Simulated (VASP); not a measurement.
These are PBEsol GGA, VASP's PBE PAW potentials (set 64) (plane waves; VASP) values and carry that method's errors.

The input files of a VASP run:

POSCAR:
```
CaSn3
1
    4.7416700000     0.0000000000     0.0000000000
    0.0000000000     4.7416700000     0.0000000000
    0.0000000000     0.0000000000     4.7416700000
Ca Sn
1 3
Direct
  0.0000000000   0.0000000000   0.0000000000
  0.0000000000   0.5000000000   0.5000000000
  0.5000000000   0.0000000000   0.5000000000
  0.5000000000   0.5000000000   0.0000000000
```

**KPOINTS**
```
Automatic mesh
0
Gamma
5 5 5
0 0 0
```

### INCAR
```
SYSTEM = CaSn3
PREC = Accurate; ENCUT = 300; LREAL = .FALSE.
LASPH = .TRUE.
EDIFF = 1E-6; NELM = 100; ALGO = Normal
LMAXMIX = 4
ISMEAR = -1; SIGMA = 0.05
GGA = PS
ISIF = 2
LWAVE = .FALSE.; LCHARG = .FALSE.
```

POTCAR, in this order: Ca_sv Sn_d (PBE.64 set). Program: vasp_std.

Output of the run:

**OSZICAR**
```
       N       E                     dE             d eps       ncg     rms          rms(c)
DAV:   1     0.432410474332E+03    0.43241E+03   -0.19907E+04   620   0.178E+03
DAV:   2     0.306884987836E+02   -0.40172E+03   -0.39600E+03   634   0.469E+02
DAV:   3    -0.147150110084E+02   -0.45404E+02   -0.44902E+02   725   0.164E+02
DAV:   4    -0.166476697475E+02   -0.19327E+01   -0.19249E+01   933   0.333E+01
DAV:   5    -0.167216476617E+02   -0.73978E-01   -0.73963E-01   973   0.489E+00    0.427E+00
DAV:   6    -0.165631772643E+02    0.15847E+00   -0.41129E-01   810   0.532E+00    0.254E+00
DAV:   7    -0.165425746082E+02    0.20603E-01   -0.11831E-01   843   0.291E+00    0.756E-01
DAV:   8    -0.165384659381E+02    0.41087E-02   -0.18868E-02   838   0.137E+00    0.602E-02
DAV:   9    -0.165384745046E+02   -0.85665E-05   -0.11244E-03   986   0.216E-01    0.421E-02
DAV:  10    -0.165384924570E+02   -0.17952E-04   -0.14590E-04   805   0.862E-02    0.289E-02
DAV:  11    -0.165384857930E+02    0.66640E-05   -0.26915E-05   905   0.467E-02    0.510E-03
DAV:  12    -0.165384851186E+02    0.67435E-06   -0.44563E-06   639   0.129E-02
   1 F= -.16538485E+02 E0= -.16522735E+02  d E =-.315010E-01
```

### OUTCAR
```
------------------------ aborting loop because EDIFF is reached ----------------------------------------
  FORCE on cell =-STRESS in cart. coord.  units (eV):
  Direction    XX          YY          ZZ          XY          YZ          ZX
  --------------------------------------------------------------------------------------
  Total       -1.3696125     -1.3696125     -1.3696125      0.0000000      0.0000000     -0.0000000
  in kB      -20.5832681    -20.5832681    -20.5832681      0.0000000      0.0000000     -0.0000000
  external PRESSURE =     -20.5832681 kB  Pullay stress =       0.0000000 kB
  volume of cell :      106.61
      direct lattice vectors                 reciprocal lattice vectors
     4.741670000  0.000000000  0.000000000     0.210896161  0.000000000  0.000000000
     0.000000000  4.741670000  0.000000000     0.000000000  0.210896161  0.000000000
     0.000000000  0.000000000  4.741670000     0.000000000  0.000000000  0.210896161
  FREE ENERGIE OF THE ION-ELECTRON SYSTEM (eV)
  ---------------------------------------------------
  free  energy   TOTEN  =       -16.5384851186 eV

  energy  without entropy=      -16.5069841567  energy(sigma->0) =      -16.52273464
```
(Selected blocks of OUTCAR.)

At this cut-off the stress carries a Pulay error, which pulls relaxed volumes low.

The structure comes from a computed database's CaSn3 entry (Pm-3m); how it stands against other phases isn't given here. The cell was not relaxed at this level.
